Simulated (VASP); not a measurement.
Method: rev-vdW-DF2, VASP's PBE PAW potentials (set 64) (plane waves; VASP 6.6.1).

Input for VASP

**KPOINTS**
```
k-points along high-symmetry lines
10
Line-mode
Reciprocal
  0.000000   0.000000   0.000000 ! GAMMA
  0.000000   0.000000   0.500000 ! X

  0.000000   0.000000   0.500000 ! X
  0.250000   0.250000   0.250000 ! P

  0.250000   0.250000   0.250000 ! P
  0.000000   0.500000  -0.000000 ! N

  0.000000   0.500000  -0.000000 ! N
  0.000000   0.000000   0.000000 ! GAMMA

  0.000000   0.000000   0.000000 ! GAMMA
  0.500000   0.500000  -0.500000 ! M

  0.500000   0.500000  -0.500000 ! M
  0.292017   0.707983  -0.292017 ! S

 -0.292017   0.292017   0.292017 ! S_0
  0.000000   0.000000   0.000000 ! GAMMA

  0.000000   0.000000   0.500000 ! X
 -0.084034   0.084034   0.500000 ! R

  0.500000   0.500000  -0.084034 ! G
  0.500000   0.500000  -0.500000 ! M
```

INCAR:
```
SYSTEM = WSi2
PREC = Accurate
ENCUT = 520
EDIFF = 1E-7
NELM = 100
ALGO = Normal
LREAL = .FALSE.
LASPH = .TRUE.
ISMEAR = 0
SIGMA = 0.05
GGA = MK
PARAM1 = 0.1234568
PARAM2 = 0.7114
ZAB_VDW = -1.8867
LUSE_VDW = .TRUE.
AGGAC = 0.0
LMAXMIX = 6
LWAVE = .FALSE.
LCHARG = .FALSE.
LORBIT = 11
ICHARG = 11
```

**POSCAR**
```
WSi2
1
   -1.6116506439     1.6116506439     3.9318460963
    1.6116506439    -1.6116506439     3.9318460963
    1.6116506439     1.6116506439    -3.9318460963
Si W
2 1
Direct
  0.6653108246   0.6653108246   0.0000000000
  0.3346891754   0.3346891754   0.0000000000
  0.0000000000   0.0000000000   0.0000000000
```

POTCAR, in this order: Si W_sv (PBE.64 set). Program: vasp_std. Read from the step before: CHGCAR.

The run wrote:

OSZICAR:
```
       N       E                     dE             d eps       ncg     rms          rms(c)
DAV:   1     0.130779938477E+03    0.13078E+03   -0.11326E+04  2724   0.148E+03
DAV:   2    -0.150134771293E+02   -0.14579E+03   -0.14372E+03  3155   0.355E+02
DAV:   3    -0.189985004215E+02   -0.39850E+01   -0.38123E+01  3589   0.509E+01
DAV:   4    -0.190320064528E+02   -0.33506E-01   -0.33485E-01  3155   0.531E+00
DAV:   5    -0.190324340589E+02   -0.42761E-03   -0.42757E-03  3540   0.610E-01
DAV:   6    -0.190324451550E+02   -0.11096E-04   -0.11095E-04  3218   0.952E-02
DAV:   7    -0.190324455494E+02   -0.39444E-06   -0.39445E-06  3610   0.166E-02
DAV:   8    -0.190324455643E+02   -0.14899E-07   -0.15432E-07  3091   0.324E-03
   1 F= -.19032446E+02 E0= -.19032044E+02  d E =-.803298E-03
```

**OUTCAR**
```
 val. band max:       11.7647589115   @ k =   0.2500   0.2500   0.2500

 cond. band min:      11.8337535568   @ k =   0.0000   0.0000   0.0556



 k-point     1 :       0.0000    0.0000    0.0000
  band No.  band energies     occupation
      1     -62.1417      2.00000
      2     -26.3842      2.00000
      3     -26.3648      2.00000
      4     -26.3648      2.00000
      5      -2.2152      2.00000
      6       4.9848      2.00000
      7       7.9788      2.00000
      8       8.4863      2.00000
      9       8.9277      2.00000
     10       8.9277      2.00000
     11      12.3382      0.00000
     12      14.4142      0.00000
     13      14.7977      0.00000
     14      14.7977      0.00000
     15      14.8484      0.00000

 k-point     2 :       0.0000    0.0000    0.0556
  band No.  band energies     occupation
      1     -62.1413      2.00000
      2     -26.3830      2.00000
      3     -26.3709      2.00000
      4     -26.3702      2.00000
      5      -2.1158      2.00000
      6       5.0758      2.00000
      7       7.6361      2.00000
      8       8.5076      2.00000
      9       8.6754      2.00000
     10       9.2895      2.00000
     11      11.8338      0.32861
     12      14.2588      0.00000
     13      14.8713      0.00000
     14      14.8929      0.00000
     15      15.1353      0.00000

 k-point     3 :       0.0000    0.0000    0.1111
  band No.  band energies     occupation
      1     -62.1401      2.00000
      2     -26.3884      2.00000
      3     -26.3858      2.00000
      4     -26.3796      2.00000
      5      -1.8221      2.00000
      6       5.3332      2.00000
      7       7.1208      2.00000
      8       8.0688      2.00000
      9       8.5755      2.00000
     10       9.7964      2.00000
     11      10.7400      2.00000
     12      14.0444      0.00000
     13      15.0638      0.00000
     14      15.0983      0.00000
     15      15.6856      0.00000

...
```

The density is held fixed in this step, so its total energy and stress have no physical meaning. Unless said otherwise, spin-orbit coupling is left out, though it shifts the bands of the heavy elements here.

The compound is WSi2 in the MoSi2 type structure. It was relaxed first. It is a metal here: band 11 is empty at Γ and filled a little way towards X. The valence and conduction band edges in the OUTCAR only sort the sampled k-points by occupation, and the space between them is no band gap.
